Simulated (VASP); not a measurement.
Level of theory: PBE GGA, VASP's PBE PAW potentials (set 64) (plane waves; VASP).

A VASP calculation is set up with these files.

### KPOINTS
```
k-points along high-symmetry lines
15
Line-mode
Reciprocal
  0.000000   0.000000   0.000000 ! GAMMA
  0.500000   0.000000   0.500000 ! X

  0.500000   0.000000   0.500000 ! X
  0.625000   0.250000   0.625000 ! U

  0.375000   0.375000   0.750000 ! K
  0.000000   0.000000   0.000000 ! GAMMA

  0.000000   0.000000   0.000000 ! GAMMA
  0.500000   0.500000   0.500000 ! L

  0.500000   0.500000   0.500000 ! L
  0.500000   0.250000   0.750000 ! W

  0.500000   0.250000   0.750000 ! W
  0.500000   0.000000   0.500000 ! X
```

**INCAR**
```
# general
SYSTEM  = Sr
PREC    = Accurate
ENCUT   = 400
LREAL   = F   # projection in real space or not
LASPH   = T
ICHARG  = 11   # fixed density

# electronic loop
EDIFF   = 1E-7   # SCF stop (eV)
NELM    = 100   # most electronic steps
ALGO    = Normal   # blocked Davidson
LMAXMIX = 4

# smearing
ISMEAR  = 0
SIGMA   = 0.05   # width (eV)

# functional
GGA     = PE   # PBE

# output
LWAVE   = F
LCHARG  = F
LORBIT  = 11
```

File POSCAR:
```
Sr
4.2556910
  0.0000000000   0.7071068492   0.7071068492
  0.7071068492   0.0000000000   0.7071068492
  0.7071068492   0.7071068492   0.0000000000
Sr
1
direct
  0.0000000000   0.0000000000   0.0000000000
```

POTCAR, in this order: Sr_sv (PBE.64 set). Program: vasp_std. Read from the step before: CHGCAR.

The resulting files:

### OSZICAR
```
       N       E                     dE             d eps       ncg     rms          rms(c)
DAV:   1     0.302279201315E+02    0.30228E+02   -0.43037E+03  1620   0.775E+02
DAV:   2    -0.590121958587E+00   -0.30818E+02   -0.30502E+02  1746   0.145E+02
DAV:   3    -0.180617351023E+01   -0.12161E+01   -0.12047E+01  2469   0.238E+01
DAV:   4    -0.184304979912E+01   -0.36876E-01   -0.36709E-01  2348   0.380E+00
DAV:   5    -0.184364806256E+01   -0.59826E-03   -0.59808E-03  2571   0.292E-01
DAV:   6    -0.184365103994E+01   -0.29774E-05   -0.29768E-05  2259   0.191E-02
DAV:   7    -0.184365107091E+01   -0.30967E-07   -0.30891E-07  2559   0.149E-03
   1 F= -.18436511E+01 E0= -.18411370E+01  d E =-.502818E-02
```

**OUTCAR**
```
 val. band max:        1.6496057497   @ k =   0.5000   0.3036   0.6964

 cond. band min:       1.6551656982   @ k =   0.5000   0.4107   0.5893



 k-point     1 :       0.0000    0.0000    0.0000
  band No.  band energies     occupation
      1     -34.9814      2.00000
      2     -16.8665      2.00000
      3     -16.8665      2.00000
      4     -16.8665      2.00000
      5      -2.0455      2.00000
      6       3.9705      0.00000
      7       3.9705      0.00000
      8       3.9705      0.00000
      9       5.4513      0.00000

 k-point     2 :       0.0357    0.0000    0.0357
  band No.  band energies     occupation
      1     -34.9812      2.00000
      2     -16.8691      2.00000
      3     -16.8675      2.00000
      4     -16.8675      2.00000
      5      -2.0176      2.00000
      6       3.9264      0.00000
      7       3.9839      0.00000
      8       3.9839      0.00000
      9       5.4007      0.00000

 k-point     3 :       0.0714    0.0000    0.0714
  band No.  band energies     occupation
      1     -34.9805      2.00000
      2     -16.8766      2.00000
      3     -16.8702      2.00000
      4     -16.8702      2.00000
      5      -1.9347      2.00000
      6       3.8028      0.00000
      7       4.0242      0.00000
      8       4.0242      0.00000
      9       5.2702      0.00000

 k-point     4 :       0.1071    0.0000    0.1071
  band No.  band energies     occupation
      1     -34.9793      2.00000
      2     -16.8886      2.00000
      3     -16.8746      2.00000
      4     -16.8746      2.00000
      5      -1.7983      2.00000
      6       3.6212      0.00000
      7       4.0919      0.00000
      8       4.0919      0.00000
      9       5.0226      0.00000

 k-point     5 :       0.1429    0.0000    0.1429
  band No.  band energies     occupation
      1     -34.9778      2.00000
      2     -16.9045      2.00000
      3     -16.8805      2.00000
      4     -16.8805      2.00000
...
```

The density is held fixed in this step, so its total energy and stress have no physical meaning.

The crystal is Sr in the fcc structure, a metal: the "val. band max" and "cond. band min" printed above come from sampling the path at separate k-points and don't mark a real gap. It was relaxed first.
